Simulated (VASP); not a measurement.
Level of theory: PBEsol GGA, VASP's PBE PAW potentials (set 64) (plane waves; VASP).

VASP input:

**INCAR**
```
SYSTEM = NbC
PREC = Accurate
ENCUT = 620
EDIFF = 1E-6
NELM = 100
ALGO = Normal
LREAL = .FALSE.
LASPH = .TRUE.
ISMEAR = 1
SIGMA = 0.1
GGA = PS
LMAXMIX = 4
LWAVE = .FALSE.
LCHARG = .FALSE.
IBRION = 2
ISIF = 3
NSW = 40
EDIFFG = -0.02
PSTRESS = 450
```

**KPOINTS**
```
Regular mesh
0
gamma
 15 15 15
0 0 0
```

File POSCAR:
```
NbC
1
    0.0000000000     2.1428517830     2.1428517830
    2.1428517830     0.0000000000     2.1428517830
    2.1428517830     2.1428517830    -0.0000000000
Nb C
1 1
Direct
  1.0000000000   0.0000000000   0.0000000000
  0.5000000000   0.5000000000   0.5000000000
```

POTCAR, in this order: Nb_sv C (PBE.64 set). Program: vasp_std.

The run wrote:

### OSZICAR
```
       N       E                     dE             d eps       ncg     rms          rms(c)
DAV:   1     0.171995885211E+03    0.17200E+03   -0.10439E+04  2888   0.166E+03
DAV:   2    -0.137600795025E+02   -0.18576E+03   -0.17819E+03  3180   0.544E+02
DAV:   3    -0.244053424483E+02   -0.10645E+02   -0.10146E+02  4132   0.105E+02
DAV:   4    -0.250553368382E+02   -0.64999E+00   -0.64738E+00  4276   0.262E+01
DAV:   5    -0.250878225340E+02   -0.32486E-01   -0.32463E-01  4528   0.455E+00    0.153E+01
DAV:   6    -0.216049395373E+02    0.34829E+01   -0.15828E+01  4440   0.381E+01    0.452E+00
DAV:   7    -0.215591459787E+02    0.45794E-01   -0.39898E-01  3552   0.749E+00    0.291E+00
DAV:   8    -0.215591295184E+02    0.16460E-04   -0.10126E-01  3568   0.309E+00    0.515E-01
DAV:   9    -0.215576150810E+02    0.15144E-02   -0.34615E-02  4448   0.134E+00    0.340E-01
DAV:  10    -0.215571191862E+02    0.49589E-03   -0.27725E-03  4036   0.651E-01    0.688E-02
DAV:  11    -0.215570385976E+02    0.80589E-04   -0.46410E-04  3868   0.161E-01    0.285E-02
DAV:  12    -0.215570396933E+02   -0.10957E-05   -0.27528E-05  4284   0.827E-02    0.109E-02
DAV:  13    -0.215570382424E+02    0.14509E-05   -0.17895E-05  4492   0.401E-02    0.608E-03
DAV:  14    -0.215570376882E+02    0.55414E-06   -0.16103E-06  2016   0.218E-02
   1 F= -.16029798E+02 E0= -.16029804E+02  d E =-.160298E+02
```

OUTCAR:
```
------------------------ aborting loop because EDIFF is reached ----------------------------------------
  FORCE on cell =-STRESS in cart. coord.  units (eV):
  Direction    XX          YY          ZZ          XY          YZ          ZX
  --------------------------------------------------------------------------------------
  Total        5.5221461      5.5221461      5.5221461      0.0000000      0.0000000      0.0000000
  in kB      449.5852752    449.5852752    449.5852752      0.0000000      0.0000000      0.0000000
  external PRESSURE =      -0.4147248 kB  Pullay stress =     450.0000000 kB
  volume of cell :       19.68
      direct lattice vectors                 reciprocal lattice vectors
     0.000000000  2.142851783  2.142851783    -0.233333917  0.233333917  0.233333917
     2.142851783  0.000000000  2.142851783     0.233333917 -0.233333917  0.233333917
     2.142851783  2.142851783  0.000000000     0.233333917  0.233333917 -0.233333917
  FREE ENERGIE OF THE ION-ELECTRON SYSTEM (eV)
  ---------------------------------------------------
  free  energy   TOTEN  =       -21.5570376882 eV

  energy  without entropy=      -21.5570552809  energy(sigma->0) =      -21.55704355
  enthalpy is  TOTEN    =       -16.0297976541 eV   P V=        5.5272400341

 reached required accuracy - stopping structural energy minimisation
```
(Selected blocks of OUTCAR.)

The compound is NbC in the rock salt structure. It was relaxed first under an external pressure of 45 GPa. The electron count is odd and the run is not spin-polarised, which forces a metal.
